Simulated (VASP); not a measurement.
Level of theory: HSE06 screened hybrid, VASP's PBE PAW potentials (set 64) (plane waves; VASP 6.6.1).

VASP input:

### POSCAR
```
Ga33As32
1
   11.5222104216     0.0000000000     0.0000000000
    0.0000000000    11.5222104216     0.0000000000
    0.0000000000     0.0000000000    11.5222104216
Ga As
33 32
Direct
  0.4997385032   0.9975818494   0.9977399133
  0.7524996757   0.2502297918   0.9977117796
  0.7524252577   0.9975375207   0.2502418496
  0.9995181048   0.9996209942   0.9996430835
  0.2487999419   0.2487754399   0.9994930036
  0.5010736989   0.5010343082   0.9995228964
  0.7504026434   0.7504143500   0.9996650098
  0.2485516985   0.9988996634   0.2488610746
  0.5101328232   0.2392051584   0.2403553546
  0.7506489691   0.5011016958   0.2490084255
  0.5011247819   0.9987664108   0.5013337724
  0.7508025409   0.2487689357   0.5014803914
  0.7502006242   0.9996755682   0.7503564961
  0.9974180025   0.4997716116   0.9976662113
  0.2502533963   0.7524993237   0.9975862208
  0.9991757937   0.2486525576   0.2490413796
  0.2390316344   0.5104442099   0.2397742115
  0.5012966530   0.7507227108   0.2488897640
  0.9975929521   0.9976446256   0.4999462988
  0.2403029260   0.2396887915   0.5105732060
  0.5104393364   0.5105126837   0.5111929614
  0.7525784864   0.7524964601   0.4998211377
  0.2501750052   0.9975889267   0.7525537602
  0.5014123220   0.2486535199   0.7513833750
  0.7524572745   0.4997796559   0.7526693048
  0.9973428364   0.7524943324   0.2504007249
  0.9990749190   0.5010723313   0.5014698278
  0.2486923453   0.7508057229   0.5014378307
  0.9975607720   0.2501310914   0.7525488950
  0.2484870016   0.5013044997   0.7513778867
  0.4997130997   0.7524913740   0.7527723994
  0.9995979192   0.7504593255   0.7505040012
  0.3752992898   0.3762846154   0.3753408842
  0.6323420322   0.1176716888   0.1178016867
  0.8749998669   0.3749650262   0.1249770485
  0.8749353397   0.1247201416   0.3751770120
  0.1243436371   0.1243336292   0.1245276210
  0.3749153690   0.3749209257   0.1249023489
  0.6255974147   0.6255230638   0.1244787726
  0.8749549056   0.8750268886   0.1244292707
  0.3748648851   0.1242719017   0.3752120511
  0.6254134518   0.3749683355   0.3752632550
  0.8749532936   0.6251272639   0.3751325379
  0.6254040108   0.1243664531   0.6255866663
  0.8749623675   0.3749445265   0.6254793184
  0.8749349828   0.1243244103   0.8750179742
  0.1173087348   0.6326810971   0.1175547138
  0.3750312792   0.8749317699   0.1248785747
  0.1244863427   0.3748679313   0.3753202022
  0.3749798733   0.6255633318   0.3751588419
  0.6253099597   0.8749063309   0.3750768478
  0.1177599415   0.1177515407   0.6323953450
  0.3750483502   0.3750065929   0.6260564421
  0.6327022515   0.6327840255   0.6328966270
  0.8750088813   0.8750871996   0.6257215926
  0.3749501198   0.1247053644   0.8752098894
  0.6253292436   0.3750392759   0.8752584775
  0.8749888063   0.6256438553   0.8750637021
  0.1246444586   0.8749067860   0.3751750862
  0.1243742709   0.6255348551   0.6257121491
  0.3749418468   0.8748853923   0.6254453156
  0.1246441159   0.3749038527   0.8752746371
  0.3750375748   0.6251887976   0.8752262884
  0.6256074249   0.8750831530   0.8751453891
  0.1243487387   0.8750325371   0.8750879838
```

File KPOINTS:
```
Automatic
0
Gamma
1 1 1
0 0 0
```

**INCAR**
```
LMAXMIX=4
ALGO=Normal
EDIFF=1E-5   ! SCF stop (eV)
LREAL=Auto   ! projection in real space or not
NELMIN=4
NELECT=260.0
LASPH=.TRUE.
SYSTEM=Ga33As32
LHFCALC=.TRUE.
LWAVE=.FALSE.
HFSCREEN=0.2
SIGMA=0.05
PRECFOCK=Fast
ISYM=0
NELM=50
GGA=PE   ! PBE
ENCUT=400   ! plane-wave cut-off (eV)
AEXX=0.25
PREC=Normal
LCHARG=.FALSE.
ISIF=0
ISMEAR=0   ! Gaussian
```

POTCAR, in this order: Ga As (PBE.64 set). Program: vasp_gam. Read from the step before: WAVECAR.

Output

### OSZICAR
```
       N       E                     dE             d eps       ncg     rms          rms(c)
DAV:   1    -0.310685768879E+03   -0.31069E+03   -0.22263E+01   326   0.126E+01    0.136E+01
DAV:   2    -0.310806897052E+03   -0.12113E+00   -0.52317E-01   345   0.110E+00    0.902E+00
DAV:   3    -0.310754549675E+03    0.52347E-01   -0.30771E-02   353   0.302E-01    0.529E+00
DAV:   4    -0.310734968224E+03    0.19581E-01   -0.14022E-02   361   0.192E-01    0.300E+00
DAV:   5    -0.310728831659E+03    0.61366E-02   -0.42758E-03   361   0.104E-01    0.168E+00
DAV:   6    -0.310726728275E+03    0.21034E-02   -0.94293E-04   353   0.547E-02    0.940E-01
DAV:   7    -0.310725998320E+03    0.72995E-03   -0.28063E-04   345   0.327E-02    0.518E-01
DAV:   8    -0.310725765810E+03    0.23251E-03   -0.10436E-04   353   0.204E-02    0.282E-01
DAV:   9    -0.310725700125E+03    0.65685E-04   -0.34593E-05   289   0.121E-02    0.152E-01
DAV:  10    -0.310725685806E+03    0.14319E-04   -0.11911E-05   163   0.751E-03    0.832E-02
DAV:  11    -0.310725685646E+03    0.16033E-06   -0.49031E-06   163   0.463E-03
   1 F= -.31072569E+03 E0= -.31072569E+03  d E =-.197732E-11
```

OUTCAR:
```
------------------------ aborting loop because EDIFF is reached ----------------------------------------
  volume of cell :     1529.70
      direct lattice vectors                 reciprocal lattice vectors
    11.522210422  0.000000000  0.000000000     0.086788903  0.000000000  0.000000000
     0.000000000 11.522210422  0.000000000     0.000000000  0.086788903  0.000000000
     0.000000000  0.000000000 11.522210422     0.000000000  0.000000000  0.086788903
  FREE ENERGIE OF THE ION-ELECTRON SYSTEM (eV)
  ---------------------------------------------------
  free  energy   TOTEN  =      -310.7256856460 eV

  energy  without entropy=     -310.7256856459  energy(sigma->0) =     -310.72568565

  exchange ACFDT corr.  =         0.00000000  see jH, gK, PRB 81, 115126
```
(Selected blocks of OUTCAR.)

File OUTCAR:
```
 val. band max:        2.8042375032   @ k =   0.0000   0.0000   0.0000

 cond. band min:       3.4595595234   @ k =   0.0000   0.0000   0.0000


 Fermi energy:         3.0460079564

 k-point     1 :       0.0000    0.0000    0.0000
  band No.  band energies     occupation
      1     -11.6453      2.00000
      2     -10.9068      2.00000
      3     -10.7048      2.00000
      4     -10.7041      2.00000
      5     -10.7032      2.00000
      6     -10.6749      2.00000
      7     -10.6740      2.00000
      8     -10.1079      2.00000
      9     -10.0694      2.00000
     10     -10.0692      2.00000
     11     -10.0672      2.00000
     12     -10.0214      2.00000
     13     -10.0209      2.00000
     14     -10.0203      2.00000
     15     -10.0018      2.00000
     16     -10.0010      2.00000
     17      -9.9835      2.00000
     18      -9.9819      2.00000
     19      -9.9817      2.00000
     20      -9.9248      2.00000
     21      -9.9065      2.00000
     22      -9.9056      2.00000
     23      -9.9053      2.00000
     24      -9.2017      2.00000
     25      -9.1645      2.00000
     26      -9.1638      2.00000
     27      -9.1413      2.00000
     28      -9.1406      2.00000
     29      -9.1401      2.00000
     30      -9.1208      2.00000
     31      -9.1205      2.00000
     32      -9.1015      2.00000
     33      -5.7574      2.00000
     34      -5.2521      2.00000
     35      -5.2509      2.00000
     36      -5.2505      2.00000
     37      -5.0466      2.00000
     38      -5.0456      2.00000
     39      -5.0453      2.00000
     40      -4.9849      2.00000
     41      -4.9848      2.00000
     42      -4.9845      2.00000
     43      -4.9570      2.00000
     44      -4.9553      2.00000
     45      -4.9543      2.00000
     46      -4.4476      2.00000
     47      -4.0267      2.00000
     48      -4.0249      2.00000
     49      -4.0241      2.00000
     50      -3.9758      2.00000
     51      -3.9752      2.00000
...
```

The cell is charged, with a uniform compensating background. The supercell is sampled at Γ alone, which is coarse: total energies, pressure and levels can be off, energies of defects by several tenths of an eV.

The cell is a supercell with a defect, built from GaAs (zinc blende): Ga_i, charge -1. Ga_i is a donor, and at this charge the extra electrons fill a level at 2.80 eV that lies above the host's valence band (top near 1.92 eV) and is most likely a conduction-band state, not a level bound to the defect. So the printed "val. band max" and "cond. band min" don't bound the band gap of GaAs. The cell's shape comes from a PBE relaxation. The run is not spin-polarised, so no state with unpaired spins was tried.
